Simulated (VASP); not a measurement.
Energy against volume of ZrN (rock salt). Method: PBE GGA with D3 dispersion (zero damping), VASP's PBE PAW potentials (set 64) (plane waves; VASP 6.6.1). Settings: 520 eV cut-off, 14×14×14 Γ-centred mesh, first-order Methfessel-Paxton smearing of 0.10 eV, potentials Zr_sv N.

```json
[
 {"V (Å³/atom)": "11.163", "E (eV/atom)": "-10.46292"},
 {"V (Å³/atom)": "11.519", "E (eV/atom)": "-10.49339"},
 {"V (Å³/atom)": "11.876", "E (eV/atom)": "-10.50321"},
 {"V (Å³/atom)": "12.232", "E (eV/atom)": "-10.49543"}
]
```

Question: Fit these four points and predict the energy of the run at 12.588 Å³/atom.

Answer: A cubic in V^(−2/3), the third-order Birch-Murnaghan form, passes through the four points with V0 = 11.89 Å³/atom and B0 = 262 GPa, and gives -10.4727 eV/atom there. The run gave -10.4727 eV/atom, +0.0 meV/atom from the fit; all five points give B0 = 262 GPa.

The compound is ZrN in the rock salt structure. It was relaxed first.
